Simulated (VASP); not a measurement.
All values below come from PBE GGA, VASP's PBE PAW potentials (set 64) (plane waves; VASP).

A VASP calculation is set up with these files.

KPOINTS:
```
Automatic
0
G
14 14 12
```

**POSCAR**
```
WC
2.8483750
  0.5134230183  -0.8892747802   0.0000000000
  0.5134230183   0.8892747802   0.0000000000
  0.0000000000   0.0000000000   1.0000000496
W C
1 1
Cart
  0.0000000000   0.0000000000   0.0000000000
  0.5134230183   0.2964255196   0.4473384195
```

### INCAR
```
! general
SYSTEM   =  WC
PREC     =  Accurate
ENCUT    =  600
LREAL    =  F
LASPH    =  T

! electronic loop
EDIFF    =  1E-7
NELM     =  100
ALGO     =  Normal
LMAXMIX  =  6

! smearing
ISMEAR   =  1
SIGMA    =  0.1

! functional
GGA      =  PE

! ions
ISIF     =  2

! output
LWAVE    =  F
LCHARG   =  F
```

POTCAR, in this order: W_sv C (PBE.64 set). Program: vasp_std.

The run wrote:

File OUTCAR:
```
 ion  position               nearest neighbor table
   1  0.000  0.000  0.000-   2 2.12   2 2.12   2 2.12   2 2.31   2 2.31   2 2.31
   2  0.333  0.667  0.447-   1 2.12   1 2.12   1 2.12   1 2.31   1 2.31   1 2.31
  LATTYP: Found a hexagonal cell.
 ALAT       =     2.9248426454
 C/A-ratio  =     0.9738558571
 Subroutine PRICEL returns:
 Original cell was already a primitive cell.
 Subroutine GETGRP returns: Found  6 space group operations
The static configuration has the point symmetry C_3v.
The dynamic configuration has the point symmetry C_3v.
 Subroutine INISYM returns: Found  6 space group operations
 Subroutine IBZKPT returns following result:
 Found    248 irreducible k-points:

 Following reciprocal coordinates:
            Coordinates               Weight
  0.000000  0.000000  0.000000      1.000000
  0.071429  0.000000  0.000000      6.000000
  0.142857  0.000000  0.000000      6.000000
  0.214286  0.000000  0.000000      6.000000
  0.285714  0.000000  0.000000      6.000000
  0.357143  0.000000  0.000000      6.000000
  0.428571  0.000000  0.000000      6.000000
  0.500000 -0.000000  0.000000      3.000000
  0.071429  0.071429  0.000000      6.000000
  0.142857  0.071429  0.000000     12.000000
  0.214286  0.071429  0.000000     12.000000
  0.285714  0.071429  0.000000     12.000000
  0.357143  0.071429  0.000000     12.000000
  0.428571  0.071429  0.000000     12.000000
  0.142857  0.142857  0.000000      6.000000
  0.214286  0.142857  0.000000     12.000000
  0.285714  0.142857  0.000000     12.000000
  0.357143  0.142857  0.000000     12.000000
  0.428571  0.142857  0.000000      6.000000
  0.214286  0.214286  0.000000      6.000000
  0.285714  0.214286  0.000000     12.000000
  0.357143  0.214286  0.000000     12.000000
  0.285714  0.285714  0.000000      6.000000
...
```

OSZICAR:
```
       N       E                     dE             d eps       ncg     rms          rms(c)
DAV:   1     0.121137846531E+03    0.12114E+03   -0.10723E+04  6456   0.170E+03
DAV:   2    -0.208209048309E+02   -0.14196E+03   -0.13834E+03  7263   0.408E+02
DAV:   3    -0.253401612501E+02   -0.45193E+01   -0.44650E+01  7864   0.653E+01
DAV:   4    -0.253900203822E+02   -0.49859E-01   -0.49793E-01  7084   0.712E+00
DAV:   5    -0.253904289993E+02   -0.40862E-03   -0.40852E-03  7666   0.678E-01    0.322E+01
DAV:   6    -0.223948721443E+02    0.29956E+01   -0.98670E+00  7383   0.320E+01    0.854E+00
DAV:   7    -0.223237492245E+02    0.71123E-01   -0.45884E-01  6773   0.605E+00    0.611E+00
DAV:   8    -0.222972226398E+02    0.26527E-01   -0.72520E-02  7223   0.266E+00    0.730E-01
DAV:   9    -0.222962821166E+02    0.94052E-03   -0.36310E-03  7061   0.507E-01    0.142E-01
DAV:  10    -0.222962324362E+02    0.49680E-04   -0.29941E-04  7508   0.237E-01    0.645E-02
DAV:  11    -0.222962296623E+02    0.27740E-05   -0.28367E-05  7188   0.515E-02    0.802E-03
DAV:  12    -0.222962286373E+02    0.10250E-05   -0.42662E-06  7138   0.205E-02    0.420E-03
DAV:  13    -0.222962286108E+02    0.26490E-07   -0.12996E-07  4454   0.395E-03
   1 F= -.22296229E+02 E0= -.22296130E+02  d E =-.296368E-03
```

File OUTCAR:
```
------------------------ aborting loop because EDIFF is reached ----------------------------------------
  FORCE on cell =-STRESS in cart. coord.  units (eV):
  Direction    XX          YY          ZZ          XY          YZ          ZX
  --------------------------------------------------------------------------------------
  Total        0.5371570      0.5371570      0.8770801     -0.0000000     -0.0000000      0.0000000
  in kB       40.7829836     40.7829861     66.5912289     -0.0000000     -0.0000000      0.0000000
  external PRESSURE =      49.3857329 kB  Pullay stress =       0.0000000 kB
  volume of cell :       21.10
      direct lattice vectors                 reciprocal lattice vectors
     1.462421290 -2.532988052  0.000000000     0.341898743 -0.197395325  0.000000000
     1.462421290  2.532988052  0.000000000     0.341898743  0.197395325  0.000000000
     0.000000000  0.000000000  2.848375141     0.000000000  0.000000000  0.351077351
 POSITION                                       TOTAL-FORCE (eV/Angst)
 -----------------------------------------------------------------------------------
      0.00000      0.00000      0.00000         0.000000     -0.000000     -2.070785
      1.46242      0.84433      1.27419        -0.000000      0.000000      2.070785
 -----------------------------------------------------------------------------------
    total drift:                               -0.000000     -0.000383      0.000110
  FREE ENERGIE OF THE ION-ELECTRON SYSTEM (eV)
  ---------------------------------------------------
  free  energy   TOTEN  =       -22.2962286108 eV

  energy  without entropy=      -22.2959322431  energy(sigma->0) =      -22.29612982
```
(Selected blocks of OUTCAR.)

The compound is WC in the wc structure. This cell was strained or had an atom moved on purpose.
